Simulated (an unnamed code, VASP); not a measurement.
# MoSeS (2H MoSSe monolayer) in two plane-wave programs, part 2 of 2

One calculation is typed for both programs; each brings its own data sets. How far apart do they land? Of the first pair: The structure shown is the end of the unnamed-code relaxation below.

VASP 6.6.1 and the unnamed code.

So far. Step 4 (Side by side): The largest component of a force difference here is 42 meV/Å. A gap on the mesh is an upper bound, since the band edges may lie between its points. Where the cell holds vacuum, a pressure given here is an average over it and none of the material.

**7. VASP: single point, PBE, start cell, pair 2**

Level of this step: PBE, no spin polarisation; plane waves and PAW (Mo_sv, S, Se) (VASP).

The same cell, functional, mesh and smearing now go to VASP, with its own data sets.

File INCAR:

```
SYSTEM = MoSeS
PREC = Accurate
ENCUT = 400
EDIFF = 1E-06
NELM = 120
ISMEAR = -1
SIGMA = 0.05
LREAL = .FALSE.
ALGO = Normal
GGA = PE
NBANDS = 19
LASPH = .TRUE.
LORBIT = 11
LWAVE = .FALSE.
LCHARG = .FALSE.
ISIF = 2
GGA_COMPAT = .FALSE.
EFERMI = MIDGAP
```

File POSCAR:

```
MoSeS
1.0
    3.3952100000      0.0000000000      0.0000000000
   -1.6976050000      2.9403380000      0.0000000000
    0.0000000000      0.0000000000     16.4500000000
Mo S Se
1 1 1
Direct
    0.0000000000      0.0000000000      0.5045130091
    0.3333333333      0.6666666667      0.6025339210
    0.3333333333      0.6666666667      0.3929530699
```

File KPOINTS:

```
Automatic mesh
0
Gamma
6 6 1
0 0 0
```

Potentials, in the order of the species: Mo_sv, S and Se (PBE family, release 64).

Run with:

```console
$ mpirun -np 1 vasp_std
```

Numbers of over 12 decimals in the logs are rounded to 6 here.

The program printed:

```text
[... set-up lines as in an earlier step ...]
 entering main loop
       N       E                     dE             d eps       ncg     rms          rms(c)
DAV:   1     0.114547510739E+03    0.11455E+03   -0.12368E+04   378   0.904E+02
DAV:   2    -0.146064333406E+02   -0.12915E+03   -0.12736E+03   362   0.211E+02
DAV:   3    -0.219434444100E+02   -0.73370E+01   -0.72729E+01   353   0.447E+01
DAV:   4    -0.220634087785E+02   -0.11996E+00   -0.11963E+00   330   0.617E+00
[...]
DAV:  20    -0.204017319327E+02   -0.10291E-04   -0.59187E-07   250   0.251E-03    0.492E-04
DAV:  21    -0.204017339370E+02   -0.20043E-05   -0.97135E-08   208   0.941E-04    0.226E-04
DAV:  22    -0.204017344421E+02   -0.50504E-06   -0.23855E-08   198   0.451E-04
   1 F= -.20401734E+02 E0= -.20401734E+02  d E =-.462880E-06
```

Parts of OUTCAR (step 7):

```text
  Total       -5.4467531     -5.4467527     -7.1860520      0.0000000      0.0000000     -0.0000000
  in kB      -53.1396236    -53.1396196    -70.1085742      0.0000000      0.0000000     -0.0000000
  external PRESSURE =     -58.7959392 kB  Pullay stress =       0.0000000 kB

 POSITION                                       TOTAL-FORCE (eV/Angst)
 -----------------------------------------------------------------------------------
      0.00000      0.00000      8.29924        -0.000000     -0.000000     -0.271759
     -0.00000      1.96023      9.91168         0.000000     -0.000000     -1.906346
     -0.00000      1.96023      6.46408         0.000000      0.000000      2.178105
 -----------------------------------------------------------------------------------
    total drift:                                0.000000     -0.000001     -0.000105

  FREE ENERGIE OF THE ION-ELECTRON SYSTEM (eV)
  ---------------------------------------------------
  free  energy   TOTEN  =       -20.4017344421 eV

  energy  without entropy=      -20.4017339792  energy(sigma->0) =      -20.40173421

[... 3 further parts left out ...]
[key lines of the parts left out:]
E-fermi :  -0.7681
```

**8. Differences**

What differs besides the data sets and the points named for the pairs above, as far as they apply: the data sets hold 36 valence electrons in the unnamed code (on its default PAW (the set named soft_2) files) and 26 in VASP; the cutoff is 420 eV in the unnamed code and 400 eV in VASP. Total energies have different zeros and are not compared.

Forces (eV/Å; atoms numbered as in POSCAR):

| atom | unnamed code x, y, z | VASP x, y, z |
| --- | --- | --- |
| Mo1 | 0.000, 0.000, -0.290 | 0.000, 0.000, -0.272 |
| S2 | 0.000, 0.000, -1.906 | 0.000, 0.000, -1.906 |
| Se3 | 0.000, 0.000, 2.196 | 0.000, 0.000, 2.178 |

The forces differ by 8.6 meV/Å r.m.s., which is 0.9 % of the r.m.s. force of 0.969 eV/Å (both taken over all components). Where the cell holds vacuum, a pressure given here is an average over it and none of the material.

**9. The unnamed code: relaxation, PBE**

This run makes the geometry at which the two programs are then compared.

The structure compared here is the end of the unnamed-code relaxation.

This is the run of step 6 again, met here at its other cell.

**10. VASP: single point, PBE, cell relaxed in part, pair 3**

The same cell, functional, mesh and smearing now go to VASP, with its own data sets.

Edit INCAR of step 7 so:

```diff
@@ -2,3 +2,3 @@
 PREC = Accurate
-ENCUT = 400
+ENCUT = 500
 EDIFF = 1E-06
```

File POSCAR:

```
MoSeS
1.0
    3.2509751724      0.0000000000      0.0000000000
   -1.6254875862      2.8154270863      0.0000000000
    0.0000000000      0.0000000000     16.4500000000
Mo S Se
1 1 1
Direct
    0.0000000000      0.0000000000      0.5035771193
    0.3333333333      0.6666666667      0.5964516079
    0.3333333333      0.6666666667      0.3999712828
```

KPOINTS is that of step 7.

Run with:

```console
$ mpirun -np 1 vasp_std
```

The program printed:

```text
[... set-up lines as in an earlier step ...]
 entering main loop
       N       E                     dE             d eps       ncg     rms          rms(c)
DAV:   1     0.156487788876E+03    0.15649E+03   -0.13908E+04   346   0.109E+03
DAV:   2    -0.121517852672E+02   -0.16864E+03   -0.16529E+03   352   0.250E+02
DAV:   3    -0.220640637118E+02   -0.99123E+01   -0.98436E+01   339   0.547E+01
DAV:   4    -0.221921474930E+02   -0.12808E+00   -0.12790E+00   339   0.672E+00
[...]
DAV:  20    -0.208929680227E+02   -0.30352E-05   -0.12879E-07   227   0.167E-03    0.113E-03
DAV:  21    -0.208929698941E+02   -0.18714E-05   -0.10210E-07   212   0.831E-04    0.403E-04
DAV:  22    -0.208929703837E+02   -0.48956E-06   -0.20379E-08   195   0.393E-04
   1 F= -.20892970E+02 E0= -.20892970E+02  d E =-.376527E-07
```

OUTCAR, selected parts (step 10):

```text
  Total        0.0311009      0.0311009      0.0435923      0.0000000      0.0000000      0.0000000
  in kB        0.3309483      0.3309483      0.4638701      0.0000000      0.0000000      0.0000000
  external PRESSURE =       0.3752556 kB  Pullay stress =       0.0000000 kB

 POSITION                                       TOTAL-FORCE (eV/Angst)
 -----------------------------------------------------------------------------------
      0.00000      0.00000      8.28384         0.000000      0.000000      0.039739
     -0.00000      1.87695      9.81163         0.000000     -0.000000     -0.002590
     -0.00000      1.87695      6.57953        -0.000000      0.000000     -0.037149
 -----------------------------------------------------------------------------------
    total drift:                                0.000000     -0.000000     -0.000203

  FREE ENERGIE OF THE ION-ELECTRON SYSTEM (eV)
  ---------------------------------------------------
  free  energy   TOTEN  =       -20.8929703837 eV

  energy  without entropy=      -20.8929703460  energy(sigma->0) =      -20.89297036

[... 2 parts as in an earlier step ...]

[... 1 further part left out ...]
[key lines of the parts left out:]
E-fermi :  -0.2864
```

**11. Side by side**

What differs besides the data sets and the points named for the pairs above, as far as they apply: the data sets hold 36 valence electrons in the unnamed code (on its default PAW (the set named soft_2) files) and 26 in VASP. Total energies have different zeros and are not compared.

The two programs side by side:

| quantity | unnamed code | VASP | difference |
| --- | --- | --- | --- |
| pressure (GPa) | 0.01 | 0.04 | -0.03 |
| gap on the k mesh (eV) | 1.561 | 1.567 | -0.007 |

The largest component of a force difference here is 42 meV/Å. A gap on the mesh is an upper bound, since the band edges may lie between its points. Where the cell holds vacuum, a pressure given here is an average over it and none of the material.

**12. Outcome**

```
r.m.s. force difference (single point, PBE, cell relaxed in part, pair 1) : 18 meV/Å
r.m.s. force difference (single point, PBE, start cell, pair 2)           : 0.89 % of the r.m.s. force
r.m.s. force difference (single point, PBE, cell relaxed in part, pair 3) : 18 meV/Å
```

The r.m.s. force difference is 18 meV/Å (single point, PBE, cell relaxed in part, pair 3), beyond the 12 meV/Å picked in this series as the mark of a large difference. The data sets hold unlike numbers of valence electrons (36 in the unnamed code and 26 in VASP), so part of the differences may come from the potentials. Single point, PBE, cell relaxed in part, pair 1, VASP with the data sets Mo, S and Se_sv_GW and a cutoff of 620 eV: the difference in pressure goes from -0.027 to 0.33 GPa; the difference in gap on the k mesh goes from -0.0076 to -0.0032 eV. What causes the difference of the single point, PBE, cell relaxed in part, pair 3 pair stays open here. Pairs 1 and 3 hold one cell, so they aren't independent. How closely two codes agree says nothing of how well the functional describes the real material.

[Lines on the potential files, build, host, timing and source positions are cut from VASP's logs without a mark.]

[Logs are printed without paths, hosts, clocks, repeated set-up lines and the standing remarks that a program may print on its own settings, such as how far it seeks lower states.]

[Hosts, paths, dates, database ids (printed as entryN), source tags and the programs' standing remarks are cut or masked in the printed files.]

[VASP runs that did not converge can be left out without a line of their own.]
